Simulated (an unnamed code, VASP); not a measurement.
# HPt8 (H/Pt(111)) in two plane-wave programs, part 3 of 3

One calculation is typed for both programs; each brings its own data sets. How far apart do they land? Of the first pair: The structure shown is the start of the unnamed-code relaxation below; VASP solves that cell, so the two are compared at the walk's first step.

VASP 6.6.1 and the unnamed code.

So far. Step 5 (unnamed code: relaxation, PBE): This is the run of step 2 again, met here at its other cell. Step 7 (Side by side): The forces differ by 9.2 meV/Å r.m.s., which is 5.1 % of the r.m.s. force of 0.182 eV/Å (both taken over all components). Where the cell holds vacuum, a pressure given here is an average over it and none of the material.

## Step 8: unnamed code: relaxation, PBE

Level of this step: the unnamed code beside VASP: Kohn-Sham DFT, plane waves, PBE (unnamed code).

This run makes the geometry at which the two programs are then compared. This pair takes another composition, HPt36, with 37 atoms.

The structure compared here is the end of the unnamed-code relaxation.

input.yaml

```yaml
crystal:
  lattice:
    - [8.3155757468, 1.0e-10, 0.0]
    - [4.1577878733, 7.2014998438, 0.0]
    - [0.0, 0.0, 25.5361101358]
  atoms:
    - { symbol: Pt, position: [0.0, 0.0, 0.352442089] }
    - { symbol: Pt, position: [0.1111111111, 0.1111111111, 0.4410700375] }
    - { symbol: Pt, position: [0.2222222222, 0.2222222222, 0.5314032754] }
    - { symbol: Pt, position: [0.0, 0.0, 0.6228628172] }
    - { symbol: Pt, position: [0.0, 0.3333333333, 0.352442089] }
    - { symbol: Pt, position: [0.1111111111, 0.4444444444, 0.4410700375] }
    - { symbol: Pt, position: [0.2222222222, 0.5555555556, 0.5314032754] }
    - { symbol: Pt, position: [0.0, 0.3333333333, 0.6228628172] }
    - { symbol: Pt, position: [0.0, 0.6666666667, 0.352442089] }
    - { symbol: Pt, position: [0.1111111111, 0.7777777778, 0.4410700375] }
    - { symbol: Pt, position: [0.2222222222, 0.8888888889, 0.5314032754] }
    - { symbol: Pt, position: [0.0, 0.6666666667, 0.6228628172] }
    - { symbol: Pt, position: [0.3333333333, 0.0, 0.352442089] }
    - { symbol: Pt, position: [0.4444444444, 0.1111111111, 0.4410700375] }
    - { symbol: Pt, position: [0.5555555556, 0.2222222222, 0.5314032754] }
    - { symbol: Pt, position: [0.3333333333, 0.0, 0.6228628172] }
    - { symbol: Pt, position: [0.3333333333, 0.3333333333, 0.352442089] }
    - { symbol: Pt, position: [0.4444444444, 0.4444444444, 0.4410700375] }
    - { symbol: Pt, position: [0.5555555556, 0.5555555556, 0.5314032754] }
    - { symbol: Pt, position: [0.3333333333, 0.3333333333, 0.6228628172] }
    - { symbol: Pt, position: [0.3333333333, 0.6666666667, 0.352442089] }
    - { symbol: Pt, position: [0.4444444444, 0.7777777778, 0.4410700375] }
    - { symbol: Pt, position: [0.5555555556, 0.8888888889, 0.5314032754] }
    - { symbol: Pt, position: [0.3333333333, 0.6666666667, 0.6228628172] }
    - { symbol: Pt, position: [0.6666666667, 0.0, 0.352442089] }
    - { symbol: Pt, position: [0.7777777778, 0.1111111111, 0.4410700375] }
    - { symbol: Pt, position: [0.8888888889, 0.2222222222, 0.5314032754] }
    - { symbol: Pt, position: [0.6666666667, 0.0, 0.6228628172] }
    - { symbol: Pt, position: [0.6666666667, 0.3333333333, 0.352442089] }
    - { symbol: Pt, position: [0.7777777778, 0.4444444444, 0.4410700375] }
    - { symbol: Pt, position: [0.8888888889, 0.5555555556, 0.5314032754] }
    - { symbol: Pt, position: [0.6666666667, 0.3333333333, 0.6228628172] }
    - { symbol: Pt, position: [0.6666666667, 0.6666666667, 0.352442089] }
    - { symbol: Pt, position: [0.7777777778, 0.7777777778, 0.4410700375] }
    - { symbol: Pt, position: [0.8888888889, 0.8888888889, 0.5314032754] }
    - { symbol: Pt, position: [0.6666666667, 0.6666666667, 0.6228628172] }
    - { symbol: H, position: [0.1111111111, 0.1111111111, 0.647557911] }
kpoints:
  mp_grid: { grid: [4, 4, 1] }
hamiltonian:
  xc: pbe
scf:
  occupations: { method: fermi_dirac, width: 0.1 }
  convergence: { dr2_threshold: 1.0e-08 }
efield:
  axis: 3
  dipole_correction: true
  ramp_position: 0.97
  ramp_width: 0.06
relax:
  f_tol: 0.02
  max_steps: 60
  constraints:
    - { sites: [0, 1, 4, 5, 8, 9, 12, 13, 16, 17, 20, 21, 24, 25, 28, 29, 32, 33] }
output:
  write_potential: true
  write_density: true
  volumetric_format: npy
```

On the command line:

```console
$ dft run input.yaml --threads 4 --pin off --max-ram 16384MiB --backend cpu --events-out ev --progress --plain --runs-dir out
```

Numbers of over 12 decimals in the logs are rounded to 6 here.

Log:

```text
[...]
Crystal: 37 atoms, lattice volume = 1529.220 Å³
Basis set: ecut = 420 eV, 29845 PW (Γ), exchange–correlation on 120×120×360 points (8 copies of the dense FFT grid, shifted against one another)
Bands: 390, of which v1, the nominal top of the filled ones, is band 325 counted from 1 (324 counted from 0)
Symmetry: 6 space group operations
[...]
k-points: 4 of 16 (time reversal used)
[...]
- { symbol: Pt, position: [-0.00273738, -0.00273738, 0.624615] }
    - { symbol: Pt, position: [1.1111112030448567e-11, 0.333333, 0.352442] }
    - { symbol: Pt, position: [0.111111, 0.444444, 0.441070] }
    - { symbol: Pt, position: [0.222080, 0.555627, 0.531211] }
    - { symbol: Pt, position: [-0.00273738, 0.338808, 0.624615] }
[...]
- { symbol: Pt, position: [0.666667, 0.666667, 0.352442] }
    - { symbol: Pt, position: [0.777778, 0.777778, 0.441070] }
    - { symbol: Pt, position: [0.889194, 0.889194, 0.531507] }
    - { symbol: Pt, position: [0.666537, 0.666537, 0.622964] }
    - { symbol: H, position: [0.111111, 0.111111, 0.659005] }
```

It took 8.1 min on 4 threads of Arm Neoverse V2, shared host; peak memory 9.9 GiB.

## Step 9: VASP: single point, PBE, relaxed atoms in a fixed cell, pair 3

The same cell, functional, mesh and smearing now go to VASP, with its own data sets.

INCAR

```
SYSTEM = HPt36
PREC = Accurate
ENCUT = 400
EDIFF = 1E-06
NELM = 120
ISMEAR = -1
SIGMA = 0.1
LREAL = Auto
ALGO = Normal
GGA = PE
NBANDS = 212
LASPH = .TRUE.
LORBIT = 11
LWAVE = .FALSE.
LCHARG = .FALSE.
ISIF = 2
LDIPOL = .TRUE.
IDIPOL = 3
DIPOL = 0.5 0.5 0.492
LVHAR = .TRUE.
GGA_COMPAT = .FALSE.
NELMDL = -8
KPAR = 4
```

POSCAR

```
HPt36
1.0
    8.3155757468      0.0000000001      0.0000000000
    4.1577878733      7.2014998438      0.0000000000
    0.0000000000      0.0000000000     25.5361101358
Pt H
36 1
Direct
    1.0000000000      0.0000000000      0.3524420890
    0.1111111111      0.1111111111      0.4410700375
    0.2219778526      0.2219778526      0.5318650447
    0.9972626186      0.9972626186      0.6246151814
    1.0000000000      0.3333333333      0.3524420890
    0.1111111111      0.4444444444      0.4410700375
    0.2220797688      0.5556267823      0.5312113355
    0.9972626186      0.3388080961      0.6246151814
    1.0000000000      0.6666666667      0.3524420890
    0.1111111111      0.7777777778      0.4410700375
    0.2219778526      0.8893776281      0.5318650447
    0.0002585360      0.6665373987      0.6229641707
    0.3333333333      0.0000000000      0.3524420890
    0.4444444444      0.1111111111      0.4410700375
    0.5556267823      0.2220797688      0.5312113355
    0.3388080961      0.9972626186      0.6246151814
    0.3333333333      0.3333333333      0.3524420890
    0.4444444444      0.4444444444      0.4410700375
    0.5556267823      0.5556267823      0.5312113355
    0.3342401191      0.3342401191      0.6227815392
    0.3333333333      0.6666666667      0.3524420890
    0.4444444444      0.7777777778      0.4410700375
    0.5549447614      0.8891942860      0.5315070776
    0.3342401191      0.6648530951      0.6227815392
    0.6666666667      1.0000000000      0.3524420890
    0.7777777778      0.1111111111      0.4410700375
    0.8893776281      0.2219778526      0.5318650447
    0.6665373987      0.0002585360      0.6229641707
    0.6666666667      0.3333333333      0.3524420890
    0.7777777778      0.4444444444      0.4410700375
    0.8891942860      0.5549447614      0.5315070776
    0.6648530951      0.3342401191      0.6227815392
    0.6666666667      0.6666666667      0.3524420890
    0.7777777778      0.7777777778      0.4410700375
    0.8891942860      0.8891942860      0.5315070776
    0.6665373987      0.6665373987      0.6229641707
    0.1111111111      0.1111111111      0.6590050896
```

KPOINTS

```
Automatic mesh
0
Gamma
4 4 1
0 0 0
```

Potentials, in the order of the species: Pt and H (PBE family, release 64).

On the command line:

```console
$ mpirun -np 4 vasp_std
```

Log:

```text
[banner, memory and clock lines left out]
running    4 mpi-ranks, on    1 nodes
[...]
LDA part: xc-table for (Slater+PW92), standard interpolation
 POSCAR, INCAR and KPOINTS ok, starting setup
[...]
entering main loop
       N       E                     dE             d eps       ncg     rms          rms(c)
DAV:   1     0.227076879353E+04    0.22708E+04   -0.13905E+05  1704   0.118E+03
DAV:   2    -0.435006661874E+02   -0.23143E+04   -0.21521E+04  2048   0.269E+02
DAV:   3    -0.218750598572E+03   -0.17525E+03   -0.15870E+03  2048   0.678E+01
DAV:   4    -0.227637902328E+03   -0.88873E+01   -0.82717E+01  2248   0.137E+01
[...]
DAV:  44    -0.213988885569E+03   -0.36699E-05   -0.22363E-07  1024   0.117E-03    0.959E-04
DAV:  45    -0.213988886614E+03   -0.10456E-05   -0.89051E-08   968   0.908E-04    0.741E-04
DAV:  46    -0.213988887354E+03   -0.73946E-06   -0.52022E-08   936   0.434E-04
   1 F= -.21398889E+03 E0= -.21302098E+03  d E =-.193581E+01
```

Parts of OUTCAR (step 9):

```text
  Total      -15.8052828    -15.8052828      8.0007662      0.0000000      0.0000000      0.0000000
  in kB      -16.5593327    -16.5593327      8.3824726      0.0000000      0.0000000      0.0000000
  external PRESSURE =      -8.2453976 kB  Pullay stress =       0.0000000 kB

 POSITION                                       TOTAL-FORCE (eV/Angst)
 -----------------------------------------------------------------------------------
      0.00000      0.00000      9.00000        -0.006488     -0.003746     -0.452563
      1.38593      0.80017     11.26321        -0.000000      0.000000      0.548070
      2.76881      1.59857     13.58176         0.004505      0.002601     -0.006036
     12.43922      7.18179     15.95024        -0.000547     -0.000316     -0.004995
      1.38593      2.40050      9.00000        -0.000000      0.007492     -0.452563
      2.77186      3.20067     11.26321        -0.020697     -0.001595      0.473166
      4.15690      4.00135     13.56507        -0.000011      0.000006     -0.002407
      9.70151      2.43993     15.95024        -0.000000      0.000632     -0.004995
      2.77186      4.80100      9.00000         0.008109     -0.004682     -0.451997
      4.15779      5.60117     11.26321        -0.008967      0.018722      0.473166
      5.54372      6.40485     13.58176         0.000000     -0.005202     -0.006036
      2.77347      4.80007     15.90808        -0.002346      0.001355     -0.022595
      2.77186      0.00000      9.00000         0.006488     -0.003746     -0.452563
      4.15779      0.80017     11.26321        -0.011730     -0.017127      0.473166
[...]
-----------------------------------------------------------------------------------
    total drift:                               -0.000001     -0.000001     -0.133444

  FREE ENERGIE OF THE ION-ELECTRON SYSTEM (eV)
  ---------------------------------------------------
  free  energy   TOTEN  =      -213.9888873538 eV

  energy  without entropy=     -212.0530789061  energy(sigma->0) =     -213.02098313

[... 3 further parts left out ...]
[key lines of the parts left out:]
E-fermi :   0.3097
```

This run has no spin polarisation. Its electron count is odd, so without a moment it is a metal by construction.

## Step 10: Differences

What differs besides the data sets and the points named for the pairs above, as far as they apply: the data sets hold 649 valence electrons in the unnamed code (on its default PAW (the set named soft_2) files) and 361 in VASP; the cutoff is 420 eV in the unnamed code and 400 eV in VASP (PREC = Accurate, projectors in real space). Total energies have different zeros and are not compared.

Compared:

```
                                   quantity  unnamed  VASP  difference
 work function, lower of the two faces (eV)    5.65  5.66       -0.01
work function, higher of the two faces (eV)    5.66  5.66        0.00
```

Forces on 10 of the 37 atoms, those with the largest forces and the largest differences (eV/Å; atoms numbered as in POSCAR):

```
atom         unnamed x, y, z            VASP x, y, z
 Pt2     0.000, 0.000, 0.559     0.000, 0.000, 0.548
 Pt9   0.008, -0.004, -0.475   0.008, -0.005, -0.452
Pt10    -0.009, 0.019, 0.483    -0.009, 0.019, 0.473
Pt14   -0.012, -0.017, 0.483   -0.012, -0.017, 0.473
Pt17  -0.002, -0.001, -0.485  -0.002, -0.001, -0.462
Pt21    0.000, 0.002, -0.485    0.000, 0.002, -0.462
Pt25    0.000, 0.009, -0.475    0.000, 0.009, -0.452
Pt29   0.002, -0.001, -0.485   0.002, -0.001, -0.462
Pt30    0.021, -0.002, 0.483    0.021, -0.002, 0.473
Pt33  -0.008, -0.004, -0.475  -0.008, -0.005, -0.452
```

The forces differ by 8.3 meV/Å r.m.s., which is 4.5 % of the r.m.s. force of 0.187 eV/Å (both taken over all components). Where the cell holds vacuum, a pressure given here is an average over it and none of the material.

## Step 11: Summary of results

```
r.m.s. force difference (single point, PBE, start cell, pair 1)                    : 2.8 % of the r.m.s. force
r.m.s. force difference (single point, PBE, relaxed atoms in a fixed cell, pair 2) : 9.2 meV/Å
r.m.s. force difference (single point, PBE, relaxed atoms in a fixed cell, pair 3) : 8.3 meV/Å
```

The r.m.s. force difference is 2.8 % of the r.m.s. force (single point, PBE, start cell, pair 1), within the 3 % picked in this series as the mark of a large difference. The data sets hold unlike numbers of valence electrons (290 in the unnamed code and 162 in VASP and 649 in the unnamed code and 361 in VASP), so part of the differences may come from the potentials. 1 further pair of this series is not shown here. Such differences can come from data sets, numerical settings and the points named under the comparisons, not from the functional's error against experiment.

[Lines on the potential files, build, host, timing and source positions are cut from VASP's logs without a mark.]

[Logs are printed without paths, hosts, clocks, repeated set-up lines and the standing remarks that a program may print on its own settings, such as how far it seeks lower states.]

[Hosts, paths, dates, database ids (printed as entryN), source tags and the programs' standing remarks are cut or masked in the printed files.]

[VASP runs that did not converge can be left out without a line of their own.]
